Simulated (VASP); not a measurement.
VASP runs on NiGe (space group Pnma) share one base input (LDA (Ceperley-Alder, Perdew-Zunger), plane waves, VASP's LDA PAW potentials (set 64)) and change the settings named in each case.

File POSCAR:
```
NiGe
1
    5.3296500000     0.0000000000     0.0000000000
    0.0000000000     3.4509200000     0.0000000000
    0.0000000000     0.0000000000     5.7707300000
Ni Ge
4 4
Direct
  0.5055400000   0.2500000000   0.6907300000
  0.4944600000   0.7500000000   0.3092700000
  0.9944600000   0.7500000000   0.1907300000
  0.0055400000   0.2500000000   0.8092700000
  0.6896600000   0.2500000000   0.0869800000
  0.3103400000   0.7500000000   0.9130200000
  0.8103400000   0.7500000000   0.5869800000
  0.1896600000   0.2500000000   0.4130200000
```

**KPOINTS**
```
Automatic mesh
0
G
  3 5 3
0.5 0.5 0.5
```

**INCAR**
```
SYSTEM = NiGe
PREC = Accurate
ENCUT = 300
EDIFF = 1E-6
NELM = 100
ALGO = Normal
LREAL = .FALSE.
LASPH = .TRUE.
ISMEAR = -1
SIGMA = 0.05
LMAXMIX = 4
LWAVE = .FALSE.
LCHARG = .FALSE.
ISIF = 2
```

POTCAR, in this order: Ni Ge_d (LDA.64 set). Program: vasp_std.

```
change                                                                                        E (eV/atom)  P (GPa)  largest force (eV/Å)  −TS (eV)
--------------------------------------------------------------------------------------------  -----------  -------  --------------------  --------
base run                                                                                          -6.2809    -7.35                 0.104   -0.0239
ISPIN = 2, another spin-polarised start                                                           -6.2809    -7.41                 0.104   -0.0239
ISPIN = 2, another spin-polarised start                                                           -6.2809    -7.33                 0.104   -0.0239
ISPIN = 2, another spin-polarised start                                                           -6.2809    -7.32                 0.105   -0.0239
ISPIN = 2, another spin-polarised start                                                           -6.2809    -7.27                 0.104   -0.0239
ISPIN = 2, another spin-polarised start                                                           -6.2809    -7.33                 0.104   -0.0239
ISPIN = 2, another spin-polarised start                                                           -6.2809    -7.33                 0.104   -0.0239
ISPIN = 2, another spin-polarised start                                                           -6.2809    -7.32                 0.104   -0.0239
ISPIN = 2, another spin-polarised start                                                           -6.2809    -7.39                 0.105   -0.0239
GGA_COMPAT = .FALSE., LNONCOLLINEAR = .TRUE., another spin-polarised start, program vasp_ncl      -6.2809    -7.35                 0.105   -0.0239
KPOINTS 1×1×1 Γ-centred mesh shifted by (0.5, 0.5, 0.5)                                           -7.0380   -14.60                 0.519    0.0000
KPOINTS 1×2×1 Γ-centred mesh shifted by (0.5, 0.5, 0.5)                                           -5.7967    -2.14                 0.400   -0.0016
KPOINTS 2×3×2 Γ-centred mesh shifted by (0.5, 0.5, 0.5)                                           -6.2900    -7.37                 0.133   -0.0012
```
 Energies of different potentials or functionals have different zeros.

The structure comes from a computed database's NiGe entry; how it stands against other phases isn't given here. The cell was not relaxed at this level. The base run is not spin-polarised. The spin-polarised starts, with parallel or opposed moments on Ni, all come back to its energy, so no lower magnetic state was found. The small differences in pressure between these runs are noise of the self-consistency, and the pressures include Pulay stress at this cutoff.
